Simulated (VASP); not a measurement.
Level of theory: PBEsol GGA, VASP's PBE PAW potentials (set 64) (plane waves; VASP 6.6.1).

A VASP calculation is set up with these files.

INCAR:
```
SYSTEM = MnP
PREC = Accurate
ENCUT = 400
EDIFF = 1E-7
NELM = 100
ALGO = Normal
LREAL = .FALSE.
LASPH = .TRUE.
ISMEAR = 0
SIGMA = 0.05
GGA = PS
LMAXMIX = 4
ISPIN = 2
MAGMOM = 1.4 1.4 1.4 1.4 -0.1 -0.1 -0.1 -0.1
LORBIT = 11
LWAVE = .FALSE.
LCHARG = .FALSE.
ICHARG = 11
```

File KPOINTS:
```
k-points along high-symmetry lines
7
Line-mode
Reciprocal
  0.000000   0.000000   0.000000 ! GAMMA
  0.000000   0.500000   0.000000 ! X

  0.000000   0.500000   0.000000 ! X
  0.500000   0.500000   0.000000 ! S

  0.500000   0.500000   0.000000 ! S
  0.500000   0.000000   0.000000 ! Y

  0.500000   0.000000   0.000000 ! Y
  0.000000   0.000000   0.000000 ! GAMMA

  0.000000   0.000000   0.000000 ! GAMMA
  0.000000   0.000000  -0.500000 ! Z

  0.000000   0.000000  -0.500000 ! Z
  0.000000   0.500000  -0.500000 ! U

  0.000000   0.500000  -0.500000 ! U
  0.500000   0.500000  -0.500000 ! R

  0.500000   0.500000  -0.500000 ! R
  0.500000   0.000000  -0.500000 ! T

  0.500000   0.000000  -0.500000 ! T
  0.000000   0.000000  -0.500000 ! Z

  0.000000   0.500000   0.000000 ! X
  0.000000   0.500000  -0.500000 ! U

  0.500000   0.000000   0.000000 ! Y
  0.500000   0.000000  -0.500000 ! T

  0.500000   0.500000   0.000000 ! S
  0.500000   0.500000  -0.500000 ! R
```

POSCAR:
```
MnP
1
    3.0830547994    -0.0000000000     0.0000000000
    0.0000000000     5.1332044256     0.0000000000
    0.0000000000     0.0000000000     5.7846262184
Mn P
4 4
Direct
  0.2500000000   0.5051672112   0.6953727571
  0.2500000000   0.0051672112   0.8046272429
  0.7500000000   0.4948327888   0.3046272429
  0.7500000000   0.9948327888   0.1953727571
  0.2500000000   0.6851701679   0.0680883546
  0.2500000000   0.1851701679   0.4319116454
  0.7500000000   0.3148298321   0.9319116454
  0.7500000000   0.8148298321   0.5680883546
```

POTCAR, in this order: Mn_pv P (PBE.64 set). Program: vasp_std. Read from the step before: CHGCAR.

The resulting files:

File OSZICAR:
```
       N       E                     dE             d eps       ncg     rms          rms(c)
DAV:   1     0.756271280445E+03    0.75627E+03   -0.34272E+04 16248   0.160E+03
DAV:   2    -0.389556668543E+01   -0.76017E+03   -0.73224E+03 15538   0.489E+02
DAV:   3    -0.653211718670E+02   -0.61426E+02   -0.58775E+02 18294   0.144E+02
DAV:   4    -0.674077621725E+02   -0.20866E+01   -0.20715E+01 17882   0.250E+01
DAV:   5    -0.674470145630E+02   -0.39252E-01   -0.39222E-01 17282   0.381E+00
DAV:   6    -0.674482185155E+02   -0.12040E-02   -0.12036E-02 18308   0.653E-01
DAV:   7    -0.674482633035E+02   -0.44788E-04   -0.44788E-04 17546   0.130E-01
DAV:   8    -0.674482653538E+02   -0.20502E-05   -0.20497E-05 18352   0.265E-02
DAV:   9    -0.674482654706E+02   -0.11681E-06   -0.11698E-06 15822   0.610E-03
DAV:  10    -0.674482654753E+02   -0.47676E-08   -0.54207E-08 10714   0.137E-03
   1 F= -.67448265E+02 E0= -.67445983E+02  d E =-.456403E-02  mag=     4.9028
```

File OUTCAR:
```



 magnetization (x)

# of ion       s       p       d       tot
------------------------------------------
    1        0.006   0.009   1.437   1.451
    2        0.006   0.009   1.437   1.451
    3        0.006   0.009   1.437   1.451
    4        0.006   0.009   1.437   1.451
    5       -0.009  -0.060   0.000  -0.069
    6       -0.009  -0.060   0.000  -0.069
    7       -0.009  -0.060   0.000  -0.069
    8       -0.009  -0.060   0.000  -0.069
--------------------------------------------------
tot         -0.013  -0.204   5.746   5.530
```
(Selected blocks of OUTCAR.)

### OUTCAR
```
 val. band max:       11.0495700581   @ k =   0.0000   0.4167   0.0000

 cond. band min:      11.0639094695   @ k =   0.4167   0.5000   0.0000



 spin component 1

 k-point     1 :       0.0000    0.0000    0.0000
  band No.  band energies     occupation
      1     -37.3949      1.00000
      2     -37.3832      1.00000
      3     -37.2717      1.00000
      4     -37.2620      1.00000
      5     -37.2466      1.00000
      6     -37.2335      1.00000
      7     -37.2317      1.00000
      8     -37.2080      1.00000
      9     -37.2049      1.00000
     10     -37.1324      1.00000
     11     -37.1230      1.00000
     12     -37.0929      1.00000
     13      -3.8535      1.00000
     14      -1.5692      1.00000
     15       0.4888      1.00000
     16       0.7864      1.00000
     17       3.6312      1.00000
     18       3.8796      1.00000
     19       5.8101      1.00000
     20       6.4206      1.00000
     21       6.4625      1.00000
     22       7.2041      1.00000
     23       7.4623      1.00000
     24       7.5328      1.00000
     25       7.5801      1.00000
     26       8.1881      1.00000
     27       8.5598      1.00000
     28       8.6537      1.00000
     29       9.2275      1.00000
     30       9.2684      1.00000
     31       9.4834      1.00000
     32       9.4945      1.00000
     33       9.9305      1.00000
     34      10.1371      1.00000
     35      10.2407      1.00000
     36      10.4027      1.00000
     37      10.5417      1.00000
     38      10.8162      1.00000
     39      10.9730      0.98918
     40      11.6705      0.00000
     41      12.9681      0.00000
     42      13.0161      0.00000
     43      14.3892      0.00000
     44      14.5264      0.00000
     45      14.6149      0.00000
     46      14.8138      0.00000

 k-point     2 :       0.0000    0.0833    0.0000
  band No.  band energies     occupation
      1     -37.3919      1.00000
...
```

The density is held fixed in this step, so its total energy and stress have no physical meaning. The moments printed here are sums over the k-points of the path, not over a regular mesh, so they aren't the crystal's moments either. This ferromagnetic state is a metal: the "val. band max" and "cond. band min" are only the levels nearest to the Fermi level on the path, not the edges of a gap.

The compound is MnP in the b31 structure. It was relaxed first, which changed the volume by -7 %.
